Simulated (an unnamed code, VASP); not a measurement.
# Cross-check of WS2 between VASP and the unnamed code

Wanted: the spread between two codes on one cell, functional and k mesh. The cell is generated by rule, not measured, and may not be a known phase. Of the first pair: The structure shown is the start of the unnamed-code relaxation below; VASP solves that cell, so the two are compared at the walk's first step.

Calculated with the unnamed code; plane waves, with VASP 6.6.1 beside it; r2SCAN with D3(BJ).

## Step 1: Set-up

It takes space group R3m (No. 160, trigonal). The conventional cell has a = 3.300 Å, b = 3.300 Å, c = 18.500 Å, α = 90.00°, β = 90.00°, γ = 120.00°. Nearest to S lie 3 W at 2.47 Å. S has 3 W at 2.47 Å nearest. Nearest to W lie 6 S at 2.47 Å. Farther neighbours and most contacts between anions are not listed.

Coordinates:

```cif
data_structure
_symmetry_space_group_name_H-M 'R3m:H'
_symmetry_Int_Tables_number 160
_cell_length_a 3.3000
_cell_length_b 3.3000
_cell_length_c 18.5000
_cell_angle_alpha 90.000
_cell_angle_beta 90.000
_cell_angle_gamma 120.000
_cell_volume 174.47
loop_
_atom_site_label
_atom_site_type_symbol
_atom_site_symmetry_multiplicity
_atom_site_Wyckoff_symbol
_atom_site_fract_x
_atom_site_fract_y
_atom_site_fract_z
_atom_site_occupancy
S1 S 3 a 0.33333 0.66667 0.00000 1
S2 S 3 a 0.33333 0.66667 0.16973 1
W1 W 3 a 0.00000 0.00000 0.08486 1
```

## Step 2: unnamed code: relaxation, r2SCAN with D3(BJ)

The unnamed code runs on its default PAW (the set named soft_2) files.

The two programs are compared at the cell with which this relaxation starts, whose forces are those of its first step.

Contents of input.yaml:

```yaml
crystal:
  lattice:
    - [3.3, 0.0, 0.0]
    - [-1.65, 2.8578838325, 0.0]
    - [0.0, 0.0, 18.5]
  atoms:
    - { symbol: S, position: [0.3333333333, 0.6666666667, 0.0] }
    - { symbol: W, position: [0.0, 0.0, 0.0848648649] }
    - { symbol: S, position: [0.3333333333, 0.6666666667, 0.1697297297] }
    - { symbol: S, position: [0.0, 0.0, 0.3333333333] }
    - { symbol: W, position: [0.6666666667, 0.3333333333, 0.4181981982] }
    - { symbol: S, position: [0.0, 0.0, 0.5030630631] }
    - { symbol: S, position: [0.6666666667, 0.3333333333, 0.6666666667] }
    - { symbol: W, position: [0.3333333333, 0.6666666667, 0.7515315315] }
    - { symbol: S, position: [0.6666666667, 0.3333333333, 0.8363963964] }
kpoints:
  mp_grid: { grid: [8, 8, 2] }
scf:
  occupations: { method: fixed }
  max_iter: 120
hamiltonian:
  xc: r2scan
  dispersion: d3bj
output: {}
relax:
  f_tol: 0.01
  max_steps: 40
  cell: { fix: [a, b, angles] }
```

Launch:

```bash
$ dft run input.yaml --threads 4 --pin off --max-ram 10240MiB --backend cpu --events-out ev --progress --plain --runs-dir out
```

Numbers of over 12 decimals in the logs are rounded to 6 here.

What it wrote:

```text
Warning: the engine holds no damping parameters fitted to this dispersion correction and functional, so the run takes those fitted to r2scan beside the three-body term, which d3bj leaves out (hamiltonian.dispersion, under Limitations)
Engine: dft, x86_64-unknown-linux-gnu
Pseudopotentials: kind: paw
Pseudopotential: S, paw, valence charge 6, recommended cutoff 500 eV (meta_gga), S.paw
Pseudopotential: W, paw, valence charge 14, recommended cutoff 500 eV (meta_gga), W.paw
Functional definition: r2SCAN
  parameter k0 = 0.174
  parameter k1 = 0.065
  parameter a1 = 4.9479
  exchange = r2scan_x(k0 = k0, k1 = k1, a1 = a1)
  correlation = r2scan_c
Crystal: 9 atoms, lattice volume = 174.474 Å³
Basis set: ecut = 500 eV, 4399 PW (Γ), exchange–correlation on 100×100×540 points (64 copies of the dense FFT grid, shifted against one another)
Bands: 48, of which v1, the nominal top of the filled ones, is band 39 counted from 1 (38 counted from 0)
Symmetry: 18 space group operations
Space group: R3m (ITA 160), of the structure as read, at distance tolerance 5.6e-5 Å
k-points: 20 of 128 (time reversal used)
Non-local potential: S, projectors of the file, l = 0: 2, l = 1: 2, l = 2: 2
Non-local potential: W, projectors of the file, l = 0: 3, l = 1: 2, l = 2: 2, l = 3: 1
PAW form: soft (Blöchl's): semilocal exchange-correlation on the pseudo side does not see the compensation charge
PAW frozen core: S, regenerated for the run's functional (the file was generated under x = pbe(κ = 0.804, μ = 0.219515), c = pbe(β = 0.066725))
PAW frozen core: W, regenerated for the run's functional (the file was generated under x = pbe(κ = 0.804, μ = 0.219515), c = pbe(β = 0.066725))
PAW one-centre angular grid: S, 302 points (default); XC on 160 Gauss nodes
PAW one-centre angular grid: W, 590 points (default); XC on 160 Gauss nodes
Initial density: superposition of atomic densities (neutral atoms: chi_scale 0, normalization atom), corrected by the library's trained network
Initial wavefunctions: pseudopotential atomic-orbital guess
Functional: x = r2scan, c = r2scan; τ floored in thin density (d = 2e-4 eV/Å³)
SCF iter   1: F=—  HF=-36635.867484 eV  |F-HF|=—  |Δ(HF+E_count)|=         —  Δρ=6.98e-3  dr2=4.60e-2  dr2_τ=1.82e-1  ethr=1.77e-3  ⟨swp⟩=5.0  Hψ=3545  notcnv=0  defer=94
preconditioner: auto → Resta (q_TF=auto, 2.386 Å⁻¹)  ε∞=7.1  [insulator: Δε(μ)=1.001 eV  Ē_g=8.339 eV  n_scr=44 (ndim 8)  ℏωp=20.7 eV  f_vac=0.020  ε∞_Penn≈7.1]
SCF iter   2: F=—  HF=-36636.036150 eV  |F-HF|=—  |Δ(HF+E_count)|=   1.69e-1  Δρ=4.21e-3  dr2=2.47e-2  dr2_τ=1.93e-3  ethr=5.90e-5  ⟨swp⟩=2.0  Hψ=1712  notcnv=0  defer=131
SCF iter   3: F=—  HF=-36636.042850 eV  |F-HF|=—  |Δ(HF+E_count)|=   6.70e-3  Δρ=2.17e-3  dr2=4.42e-3  dr2_τ=6.36e-4  ethr=3.16e-5  ⟨swp⟩=2.1  Hψ=1305  notcnv=0  defer=131
SCF iter   4: F=—  HF=-36636.046319 eV  |F-HF|=—  |Δ(HF+E_count)|=   3.47e-3  Δρ=2.31e-4  dr2=1.02e-4  dr2_τ=1.49e-5  ethr=5.67e-6  ⟨swp⟩=2.0  Hψ=1496  notcnv=0  defer=132
SCF iter   5: F=—  HF=-36636.046364 eV  |F-HF|=—  |Δ(HF+E_count)|=   4.50e-5  Δρ=6.94e-5  dr2=1.66e-5  dr2_τ=3.88e-7  ethr=1.31e-7  ⟨swp⟩=2.1  Hψ=1378  notcnv=0  defer=102
SCF iter   6: F=—  HF=-36636.046492 eV  |F-HF|=—  |Δ(HF+E_count)|=   1.27e-4  Δρ=1.41e-5  dr2=7.11e-7  dr2_τ=3.65e-8  ethr=2.12e-8  ⟨swp⟩=2.0  Hψ=1329  notcnv=0  defer=54
SCF iter   7: F=-36636.046492 eV  HF=-36636.046492 eV  |F-HF|=5.29e-9  |Δ(HF+E_count)|=   2.17e-7  Δρ=3.56e-6  dr2=3.01e-8  dr2_τ=3.72e-9  ethr=1.28e-10  ⟨swp⟩=5.2  Hψ=3669  notcnv=0
SCF 1 converged in 7 iterations: F = -36636.046492 eV  dr2 = 3.01e-8
  greatest PAW one-centre occupation: 0.999 electrons in one spin orbital (limit 2), on the W atom at site 7 (counted from 0), in its partial waves of l = 0
relax step   1: F+E_penalty+E_count = -36636.04649191 eV  Δ(F+E_penalty+E_count) = +0.000e0 eV  max|allowed force component| = 9.999e-1 eV/Å  Δτ_max = 0.0000 Å  P = -11.996 GPa  Ω = 174.474 Å³  fix = [a, b, alpha, beta, gamma]  reactions: a -13.687, b -13.687 GPa  (7 SCF iters, dr2 threshold 1.00e-7 eV, accepted)
[...]
relax step   4: F+E_penalty+E_count = -36636.20726912 eV  Δ(F+E_penalty+E_count) = -3.575e-3 eV  max|allowed force component| = 4.903e-3 eV/Å  Δτ_max = 0.0003 Å  P = -7.448 GPa  Ω = 171.550 Å³  energy of the carried Pulay correction = +7.701e-4 eV  fix = [a, b, alpha, beta, gamma]  reactions: a -11.208, b -11.208 GPa  (6 SCF iters, dr2 threshold 9.00e-7 eV, accepted)
[...]
relax step   5: F+E_penalty+E_count = -36636.20723637 eV  Δ(F+E_penalty+E_count) = +3.276e-5 eV  max|allowed force component| = 1.413e-3 eV/Å  Δτ_max = 0.0014 Å  P = -7.478 GPa  Ω = 171.740 Å³  energy of the carried Pulay correction = +7.195e-4 eV  fix = [a, b, alpha, beta, gamma]  reactions: a -11.217, b -11.217 GPa  (6 SCF iters, dr2 threshold 1.36e-8 eV, accepted)
[...]
relax step   6: F+E_penalty+E_count = -36636.20657934 eV  Δ(F+E_penalty+E_count) = +6.570e-4 eV  max|allowed force component| = 1.378e-3 eV/Å  Δτ_max = 0.0000 Å  P = -7.480 GPa  Ω = 171.740 Å³  fix = [a, b, alpha, beta, gamma]  reactions: a -11.216, b -11.216 GPa  stress off target by 6.82e-3 GPa on what of the cell is left free  SCF on the basis re-selected at this cell (its energy is not comparable with the rows above)  (5 SCF iters)
basis re-selected at this cell: Δ(F+E_penalty+E_count) = +6.570e-4 eV, ΔP = -0.002 GPa vs the last step (what re-selecting the basis moved, of the pressure what is left beyond the Pulay correction that the steps carried, after the strain that the cell walked since its last selection, with what the two solves' SCF thresholds leave and, on support functions, any second-order correction that the steps lacked; it is no m [...]
SCF converged after 5 iterations
Free energy (F): -36636.206579 eV
Harris-Foulkes:  -36636.206579 eV  (|F-HF|=0.00e0)
Internal energy: -36636.206579 eV  (E = F + TS)
E sigma→0 (E₀):  -36636.206579 eV
Fermi energy:    10.792996 eV
--- Per-component energies (eV) ---
  E_band       = -705.737632
  E_kinetic    = 1987.968994
  E_local      = -5286.268928  (includes V_loc(G=0)·N_el)
  E_nonlocal   = 173.161757
  E_hartree    = 2063.186406
  E_xc         = -1295.331103
  E_vxc        = -1343.268771  (∫ρ·V_xc dr)
  E_paw        = -29436.008156  (= ΣΔE_a)
  E_vpaw       = -430.194642  (= ΣTr[D̂ρ^β])
  E_aug_tail   = -0.000143  (compensation charges beyond the density's cutoff)
  E_vtau       = 66.491135  (kinetic-family band-sum trace: ∫τ·v_τ [+ j·A + Jᵃ·Aᵃ] dr)
  E_ewald      = -4838.795446
  E_disp       = -1.697513  (pairwise vdW)
  E_core_change = -2.422447  (= ΣΔE_core)
  E_smearing   = -0.000000  (= −TS)
  E_closure    = -0.000000  (closes the sum)
  Σ components = -36636.206579   (vs F -36636.206579, Δ=0.00e0)
--- Forces (eV/Å), atoms counted from 1 ---
  atom   1  S     -0.00000000     0.00000000    -0.00137565
  atom   2  W      0.00000000     0.00000000     0.00003358
  atom   3  S     -0.00000000    -0.00000000     0.00135018
  atom   4  S      0.00000000     0.00000000    -0.00137565
  atom   5  W      0.00000000     0.00000000     0.00003358
  atom   6  S     -0.00000000    -0.00000000     0.00135018
  atom   7  S     -0.00000000    -0.00000000    -0.00137565
  atom   8  W      0.00000000     0.00000000     0.00003358
  atom   9  S      0.00000000    -0.00000000     0.00135018
  max |Σ_I F_I| component: 2.44e-5 eV/Å
--- Stress (GPa, compression-positive) ---
      -11.216409      -0.000000       0.000000
       -0.000000     -11.216409       0.000000
        0.000000       0.000000      -0.006818
  P = ⅓ Tr σ = -7.4799 GPa (-74.799 kbar)
--- Relaxed structure (5 steps of the walk, 4 accepted, 1 SCFs on fresh bases) ---
  F+E_penalty+E_count = -36636.20657934 eV   max|allowed force component| = 1.378e-3 eV/Å   (the final SCF, on the basis selected at the relaxed cell)
  cell:  # Å, volume = 171.7404 Å³
    - [3.300000, 0, 0]
    - [-1.650000, 2.857884, 0]
    - [0, 0, 18.210170]
  atoms:
    - { symbol: S, position: [0.333333, 0.666667, 0.00153594] }
    - { symbol: W, position: [0, 0, 0.084852] }
    - { symbol: S, position: [0.333333, 0.666667, 0.168207] }
    - { symbol: S, position: [6.373113822132837e-19, 0, 0.334869] }
    - { symbol: W, position: [0.666667, 0.333333, 0.418185] }
    - { symbol: S, position: [-6.320103945689591e-19, 0, 0.501540] }
    - { symbol: S, position: [0.666667, 0.333333, 0.668203] }
    - { symbol: W, position: [0.333333, 0.666667, 0.751519] }
    - { symbol: S, position: [0.666667, 0.333333, 0.834873] }
```

Wall time 23 s (4 threads of Intel Xeon Platinum 8488C (Sapphire Rapids), shared host); peak memory 0.92 GiB.

## Step 3: VASP: single point, r2SCAN with D3(BJ), start cell, pair 1

The same cell, functional and mesh now go to VASP, with its own data sets.

Lines of VASP's logs that name or quote its potential files are left out.

Contents of INCAR:

```
SYSTEM = WS2
PREC = Accurate
ENCUT = 580
EDIFF = 1E-06
NELM = 120
ISMEAR = 0
SIGMA = 0.01
LREAL = .FALSE.
ALGO = Normal
METAGGA = R2SCAN
IVDW = 12
VDW_S6 = 1
VDW_S8 = 0.78981345
VDW_A1 = 0.49484001
VDW_A2 = 5.73083694
LASPH = .TRUE.
NBANDS = 36
LORBIT = 11
LWAVE = .FALSE.
LCHARG = .FALSE.
ISIF = 2
GGA_COMPAT = .FALSE.
EFERMI = MIDGAP
LMIXTAU = .TRUE.
KPAR = 2
```

Contents of POSCAR:

```
WS2
1.0
    3.3000000000      0.0000000000      0.0000000000
   -1.6500000000      2.8578840000      0.0000000000
    0.0000000000      0.0000000000     18.5000000000
S W
6 3
Direct
    0.3333333333      0.6666666667      0.0000000000
    0.3333333333      0.6666666667      0.1697297297
    0.0000000000      0.0000000000      0.3333333514
    0.0000000000      0.0000000000      0.5030630811
    0.6666666667      0.3333333333      0.6666666486
    0.6666666667      0.3333333333      0.8363963784
    0.0000000000      0.0000000000      0.0848648649
    0.6666666667      0.3333333333      0.4181982162
    0.3333333333      0.6666666667      0.7515315135
```

Contents of KPOINTS:

```
Automatic mesh
0
Gamma
8 8 2
0 0 0
```

PAW data sets: S and W (PBE family, release 64).

Launch:

```bash
$ mpirun -np 2 vasp_std
```

What it wrote:

```text
[banner, memory and clock lines left out]
running    2 mpi-ranks, on    1 nodes
 distrk:  each k-point on    1 cores,    2 groups
 distr:  one band on    1 cores,    1 groups

 POSCAR found type information on POSCAR S W
 POSCAR found :  2 types and       9 ions
|                                                                             |
|               ----> ADVICE to this user running VASP <----                  |
|                                                                             |
|     You enforced a specific xc type in the INCAR file but a different       |
|     [... a line on the potential file left out ...]
|     I HOPE YOU KNOW WHAT YOU ARE DOING!                                     |
|                                                                             |

 LDA part: xc-table for (None), standard interpolation
 POSCAR, INCAR and KPOINTS ok, starting setup
 FFT: planning ... GRIDC
 FFT: planning ... GRID_SOFT
 FFT: planning ... GRID
 WAVECAR not read
 entering main loop
       N       E                     dE             d eps       ncg     rms          rms(c)
DAV:   1     0.165283037528E+03    0.16528E+03   -0.26391E+04  1440   0.149E+03
DAV:   2    -0.191938148123E+03   -0.35722E+03   -0.34401E+03  1900   0.303E+02
DAV:   3    -0.220256643522E+03   -0.28318E+02   -0.27988E+02  1820   0.808E+01
DAV:   4    -0.221108792542E+03   -0.85215E+00   -0.84847E+00  2080   0.147E+01
DAV:   5    -0.221126059644E+03   -0.17267E-01   -0.17232E-01  1916   0.211E+00    0.381E+01
DAV:   6    -0.218981919597E+03    0.21441E+01   -0.24729E+01  2044   0.199E+01    0.212E+01
DAV:   7    -0.215538838043E+03    0.34431E+01   -0.78650E+00  2040   0.142E+01    0.119E+01
DAV:   8    -0.214174498712E+03    0.13643E+01   -0.98909E-01  2088   0.564E+00    0.122E+00
DAV:   9    -0.213857580649E+03    0.31692E+00   -0.20392E-01  2124   0.220E+00    0.823E-01
DAV:  10    -0.213299641598E+03    0.55794E+00   -0.29473E-02  1772   0.122E+00    0.775E-01
DAV:  11    -0.212004926113E+03    0.12947E+01   -0.79318E-02  1700   0.169E+00    0.695E-01
DAV:  12    -0.211114043070E+03    0.89088E+00   -0.92203E-02  1552   0.220E+00    0.137E-01
DAV:  13    -0.211232340671E+03   -0.11830E+00   -0.15669E-03  2048   0.239E-01    0.148E-01
DAV:  14    -0.210976939315E+03    0.25540E+00   -0.35251E-03  1576   0.407E-01    0.147E-01
[...]
DAV:  38    -0.209889932131E+03    0.19182E-04   -0.49915E-05  1672   0.437E-02    0.164E-02
DAV:  39    -0.209889930783E+03    0.13475E-05   -0.17174E-05  1588   0.322E-02    0.174E-02
DAV:  40    -0.209889936600E+03   -0.58173E-05   -0.31528E-06  1384   0.143E-02    0.185E-02
DAV:  41    -0.209889929652E+03    0.69483E-05   -0.12867E-05  1848   0.204E-02    0.204E-02
DAV:  42    -0.209889934319E+03   -0.46673E-05   -0.29854E-06  1296   0.133E-02    0.915E-03
DAV:  43    -0.209889930335E+03    0.39842E-05   -0.23794E-06  1264   0.133E-02    0.516E-03
DAV:  44    -0.209889935714E+03   -0.53792E-05   -0.13946E-06   900   0.889E-03    0.186E-03
DAV:  45    -0.209889935132E+03    0.58289E-06   -0.11458E-06   852   0.486E-03
   1 F= -.21155951E+03 E0= -.21155951E+03  d E =0.000000E+00
```

OUTCAR, selected parts (step 3):

```text
ion  position               nearest neighbor table
   1  0.333  0.667  0.000-   7 2.47   7 2.47   7 2.47
   2  0.333  0.667  0.170-   7 2.47   7 2.47   7 2.47
   3  0.000  0.000  0.333-   8 2.47   8 2.47   8 2.47
   4  0.000  0.000  0.503-   8 2.47   8 2.47   8 2.47
   5  0.667  0.333  0.667-   9 2.47   9 2.47   9 2.47
   6  0.667  0.333  0.836-   9 2.47   9 2.47   9 2.47
   7  0.000  0.000  0.085-   2 2.47   2 2.47   1 2.47   1 2.47   2 2.47   1 2.47
   8  0.667  0.333  0.418-   3 2.47   3 2.47   4 2.47   4 2.47   3 2.47   4 2.47
   9  0.333  0.667  0.752-   5 2.47   6 2.47   5 2.47   6 2.47   5 2.47   6 2.47

  LATTYP: Found a hexagonal cell.
 ALAT       =     3.3000000000
 C/A-ratio  =     5.6060606061

 Subroutine GETGRP returns: Found  6 space group operations
 (whereof  6 operations were pure point group operations)

The static configuration has the point symmetry C_3v.

 Found     20 irreducible k-points:

   k-points           NKPTS =     20   k-points in BZ     NKDIM =     20   number of bands    NBANDS=     36

   dimension x,y,z NGX =    28 NGY =   28 NGZ =  150
   dimension x,y,z NGXF=    56 NGYF=   56 NGZF=  300

   ENCUT  =  580.0 eV  42.63 Ry    6.53 a.u.   6.48  6.48 36.33*2*pi/ulx,y,z

   NELECT =      54.0000    total number of electrons

 k-points in reciprocal lattice and weights: Automatic mesh
   0.00000000  0.00000000  0.00000000       0.008
   0.12500000  0.00000000  0.00000000       0.047
   0.25000000  0.00000000  0.00000000       0.047
   0.37500000 -0.00000000  0.00000000       0.047
   0.50000000  0.00000000  0.00000000       0.023
   0.12500000  0.12500000  0.00000000       0.047
   0.25000000  0.12500000  0.00000000       0.094
   0.37500000  0.12500000  0.00000000       0.094
   0.25000000  0.25000000  0.00000000       0.047
[...]
0.25000000  0.25000000  0.50000000       0.047
   0.37500000  0.25000000  0.50000000       0.047

 average (electrostatic) potential at core
       1 -89.6932       2 -89.6992       3 -89.6932       4 -89.6993       5 -89.6933
       6 -89.6992       7 -46.9474       8 -46.9475       9 -46.9475

 E-fermi :   5.9150

 k-point     1 :       0.0000    0.0000    0.0000
  band No.  band energies     occupation
    ...
     23       2.8117      2.00000
     24       4.0082      2.00000
     25       4.4741      2.00000
     26       5.3130      2.00000
     27       5.3130      2.00000
     28       7.3366      0.00000
     29       7.3366      0.00000
     30       7.3918      0.00000
     31       7.3918      0.00000
     32       7.3918      0.00000
    ...

 k-point     2 :       0.1250    0.0000    0.0000
  band No.  band energies     occupation
    ...
     23       3.0637      2.00000
     24       3.9994      2.00000
     25       4.3934      2.00000
     26       4.8414      2.00000
     27       4.8642      2.00000
     28       7.0968      0.00000
     29       7.2428      0.00000
     30       7.2434      0.00000
     31       7.2783      0.00000
     32       7.3544      0.00000
    ...

 k-point     3 :       0.2500    0.0000    0.0000
  band No.  band energies     occupation
    ...
     23       2.9498      2.00000
     24       3.5017      2.00000
     25       3.9121      2.00000
     26       3.9262      2.00000
     27       3.9890      2.00000
     28       6.7654      0.00000
     29       6.9487      0.00000
     30       7.0952      0.00000
     31       7.1111      0.00000
     32       7.2427      0.00000
    ...

 Edisp (eV)   -1.66957

  Total     -15.76034   -15.76034   -10.22792     0.00000     0.00000    -0.00000
  in kB    -144.72580  -144.72581   -93.92207     0.00000     0.00000    -0.00000
  external pressure =     -127.79 kB  Pullay stress =        0.00 kB

  energy-cutoff  :      580.00
  volume of cell :      174.47
      direct lattice vectors                 reciprocal lattice vectors
     3.300000000  0.000000000  0.000000000     0.303030303  0.174954617  0.000000000
    -1.650000000  2.857884000  0.000000000     0.000000000  0.349909234  0.000000000
     0.000000000  0.000000000 18.500000000     0.000000000  0.000000000  0.054054054

 POSITION                                       TOTAL-FORCE (eV/Angst)
 -----------------------------------------------------------------------------------
     -0.00000      1.90526      0.00000        -0.000000      0.000000      1.080195
     -0.00000      1.90526      3.14000        -0.000000     -0.000000     -1.066443
      0.00000      0.00000      6.16667        -0.000000      0.000000      1.080195
      0.00000      0.00000      9.30667         0.000000      0.000000     -1.066443
      1.65000      0.95263     12.33333        -0.000000      0.000000      1.080195
      1.65000      0.95263     15.47333         0.000000      0.000000     -1.066443
      0.00000      0.00000      1.57000         0.000000      0.000000     -0.013752
      1.65000      0.95263      7.73667        -0.000000     -0.000000     -0.013752
     -0.00000      1.90526     13.90333         0.000000     -0.000000     -0.013752
 -----------------------------------------------------------------------------------
    total drift:                               -0.000000     -0.000002     -0.000653

  FREE ENERGIE OF THE ION-ELECTRON SYSTEM (eV)
  ---------------------------------------------------
  free  energy   TOTEN  =      -211.5595050027 eV

  energy  without entropy=     -211.5595050027  energy(sigma->0) =     -211.55950500

 total charge
# of ion       s       p       d       tot
------------------------------------------
    1        1.350   2.343   0.000   3.694
    2        1.351   2.344   0.000   3.694
    3        1.350   2.343   0.000   3.694
    4        1.351   2.344   0.000   3.694
    5        1.350   2.343   0.000   3.694
    6        1.351   2.344   0.000   3.694
    7        0.502   0.621   4.060   5.182
    8        0.502   0.621   4.060   5.182
    9        0.502   0.621   4.060   5.182
--------------------------------------------------
tot          9.608  15.924  12.179  37.711

[... 3 further parts left out ...]
```

The run ends at a pressure of -12.78 GPa, with forces up to 1.1 eV/Å.

[end of part 1 of 2]

[Lines on the potential files, build, host, timing and source positions are cut from VASP's logs without a mark.]

[Logs are printed without paths, hosts, clocks, repeated set-up lines and the standing remarks that a program may print on its own settings, such as how far it seeks lower states.]

[Hosts, paths, dates, database ids (printed as entryN), source tags and the programs' standing remarks are cut or masked in the printed files.]

[VASP runs that did not converge can be left out without a line of their own.]
